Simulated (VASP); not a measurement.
Level of theory: PBE GGA, VASP's PBE PAW potentials (set 64) (plane waves; VASP).

Input for VASP

INCAR:
```
SYSTEM = GaIn3N4
PREC = Accurate
ENCUT = 500
EDIFF = 1E-6
NELM = 100
ALGO = Normal
LREAL = .FALSE.
LASPH = .TRUE.
ISMEAR = 0
SIGMA = 0.05
GGA = PE
LMAXMIX = 4
LWAVE = .FALSE.
LCHARG = .FALSE.
ICHARG = 11
```

### KPOINTS
```
k-points along high-symmetry lines
9
Line-mode
Reciprocal
  0.000000   0.000000   0.000000 ! GAMMA
  0.500000  -0.500000   0.000000 ! Z

  0.500000  -0.500000   0.000000 ! Z
  1.000000  -0.500000   0.000000 ! D

  1.000000  -0.500000   0.000000 ! D
  0.500000   0.000000   0.000000 ! B

  0.500000   0.000000   0.000000 ! B
  0.000000   0.000000   0.000000 ! GAMMA

  0.000000   0.000000   0.000000 ! GAMMA
  0.500000   0.000000  -0.500000 ! A

  0.500000   0.000000  -0.500000 ! A
  1.000000  -0.500000  -0.500000 ! E

  1.000000  -0.500000  -0.500000 ! E
  0.500000  -0.500000   0.000000 ! Z

  0.500000  -0.500000   0.000000 ! Z
  0.500000  -0.500000  -0.500000 ! C_2

  0.500000  -0.500000  -0.500000 ! C_2
  0.000000   0.000000  -0.500000 ! Y_2

  0.000000   0.000000  -0.500000 ! Y_2
  0.000000   0.000000   0.000000 ! GAMMA
```

POSCAR:
```
GaIn3N4
1
    3.5100804262    -6.0489238730     0.0034058705
    1.7417409079     3.0167832858     0.0000000000
    0.0027415416    -0.0015828299     5.6567983819
In N Ga
3 4 1
Direct
  0.3404362297   0.3404352297   0.4995528166
  0.1659297609   0.6659307609   0.9991181285
  0.8270783731   0.3270773731   0.4991732710
  0.3557976332   0.3557966332   0.8852623505
  0.1645220054   0.6645230054   0.3831440003
  0.8131612781   0.3131602781   0.8902589842
  0.6683801663   0.6683811663   0.3499865527
  0.6646945534   0.6646955534   0.0015038960
```

POTCAR, in this order: In_d N Ga_d (PBE.64 set). Program: vasp_std. Read from the step before: CHGCAR.

Output of the run:

File OSZICAR:
```
       N       E                     dE             d eps       ncg     rms          rms(c)
DAV:   1     0.813101476226E+03    0.81310E+03   -0.33626E+04  7850   0.248E+03
DAV:   2     0.106667565858E+03   -0.70643E+03   -0.69056E+03  7884   0.620E+02
DAV:   3    -0.317660585501E+02   -0.13843E+03   -0.13472E+03  8977   0.243E+02
DAV:   4    -0.432405603415E+02   -0.11475E+02   -0.11361E+02  9994   0.674E+01
DAV:   5    -0.435595794942E+02   -0.31902E+00   -0.31800E+00 10368   0.125E+01
DAV:   6    -0.435740901777E+02   -0.14511E-01   -0.14502E-01 12199   0.233E+00
DAV:   7    -0.435744306572E+02   -0.34048E-03   -0.34035E-03 11370   0.363E-01
DAV:   8    -0.435744480800E+02   -0.17423E-04   -0.17421E-04 12523   0.746E-02
DAV:   9    -0.435744486012E+02   -0.52120E-06   -0.52123E-06  8951   0.139E-02
   1 F= -.43574449E+02 E0= -.43572758E+02  d E =-.338080E-02
```

### OUTCAR
```
 val. band max:        5.9709550447   @ k =   0.0000   0.0000   0.0000

 cond. band min:       6.2327508078   @ k =   0.0625   0.0000   0.0000



 k-point     1 :       0.0000    0.0000    0.0000
  band No.  band energies     occupation
      1      -8.9087      2.00000
      2      -8.7873      2.00000
      3      -8.7179      2.00000
      4      -8.6292      2.00000
      5      -7.5415      2.00000
      6      -7.5241      2.00000
      7      -7.5087      2.00000
      8      -7.4790      2.00000
      9      -7.4340      2.00000
     10      -7.3619      2.00000
     11      -7.3604      2.00000
     12      -7.3335      2.00000
     13      -7.2693      2.00000
     14      -7.2298      2.00000
     15      -7.1956      2.00000
     16      -7.1620      2.00000
     17      -7.1260      2.00000
     18      -7.0897      2.00000
     19      -7.0038      2.00000
     20      -7.0020      2.00000
     21      -6.9404      2.00000
     22      -5.6352      2.00000
     23      -5.5085      2.00000
     24      -5.0778      2.00000
     25      -0.0162      2.00000
     26       0.4624      2.00000
     27       1.3696      2.00000
     28       2.4792      2.00000
     29       3.5729      2.00000
     30       4.1441      2.00000
     31       4.9199      2.00000
     32       5.0071      2.00000
     33       5.2664      2.00000
     34       5.8235      1.99997
     35       5.8753      1.99374
     36       5.9260      1.80654
     37       5.9710      1.02247
     38       8.7709      0.00000
     39       9.8289      0.00000
     40      10.5979      0.00000
     41      11.2087      0.00000
     42      12.4790      0.00000
     43      13.2536      0.00000

 k-point     2 :       0.0625   -0.0625    0.0000
  band No.  band energies     occupation
      1      -8.9058      2.00000
      2      -8.7874      2.00000
      3      -8.7166      2.00000
      4      -8.6252      2.00000
      5      -7.5331      2.00000
      6      -7.5202      2.00000
...
```

The density is held fixed in this step, so its total energy and stress have no physical meaning. The printed band edges don't give the gap either: 72 electrons fill 36 bands, but smearing half fills band 37 at Γ, so it is counted as valence. It lies just above band 36 there, so PBE leaves next to no gap, as it underestimates the gaps of In-rich nitrides. Unless said otherwise, spin-orbit coupling is left out, though it shifts the bands of the heavy elements here.

The structure was generated: GaIn3N4 was put into an ordered model structure (Pm), which need not be its known phase. It was relaxed first.
